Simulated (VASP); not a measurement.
These are PBE GGA, VASP's PBE PAW potentials (set 64) (plane waves; VASP 6.6.1) values and carry that method's errors.

VASP ran on this input.

File KPOINTS:
```
Automatic mesh
0
Gamma
13 13 13
0 0 0
```

POSCAR:
```
CoAl
1
    2.8262807970     0.0000000000    -0.0000000000
   -0.0000000000     2.8262807970    -0.0000000000
   -0.0000000000     0.0000000000     2.8262807970
Al Co
1 1
Direct
  0.5000000000   0.5000000000   0.5000000000
  0.0000000000   0.0000000000   0.0000000000
```

INCAR:
```
SYSTEM=CoAl
PREC=Accurate; ENCUT=500; LREAL=.FALSE.
LASPH=.TRUE.
EDIFF=1E-6; NELM=100; ALGO=Normal
LMAXMIX=4
ISMEAR=1; SIGMA=0.1
GGA=PE
IBRION=2; NSW=40; ISIF=3
EDIFFG=-0.02; PSTRESS=50
LWAVE=.FALSE.; LCHARG=.FALSE.
```

POTCAR, in this order: Al Co (PBE.64 set). Program: vasp_std.

Question: What does the run give for the energy per atom (σ→0) and band gap (on the k-mesh)?

Answer: 
```yaml
energy per atom (σ→0): -5.990 eV/atom
band gap (on the k-mesh): none (metal, semimetal or under 0.01 eV)
```

**OSZICAR**
```
...
DAV:   7    -0.120017290939E+02    0.42571E+01   -0.31975E+01  1856   0.809E+01    0.188E+00
DAV:   8    -0.119941999457E+02    0.75291E-02   -0.22085E-01  1758   0.420E+00    0.120E+00
DAV:   9    -0.119797811106E+02    0.14419E-01   -0.47094E-02  2016   0.310E+00    0.309E-01
DAV:  10    -0.119793134993E+02    0.46761E-03   -0.13304E-03  2190   0.513E-01    0.142E-01
DAV:  11    -0.119793002464E+02    0.13253E-04   -0.25559E-05  1948   0.469E-02    0.204E-02
DAV:  12    -0.119792971576E+02    0.30888E-05   -0.14436E-05  1958   0.535E-02    0.558E-03
DAV:  13    -0.119792971457E+02    0.11933E-07   -0.24028E-07   886   0.479E-03
   1 F= -.11274758E+02 E0= -.11274669E+02  d E =-.112748E+02
```

The compound is CoAl in the CsCl type structure. It was relaxed first under an external pressure of 5 GPa. With PSTRESS set, F and E0 in the last line of OSZICAR include the pressure–volume term, so they are enthalpies of the cell; the energy per atom leaves that term out. The run is not spin-polarised, so no magnetic state was tried.
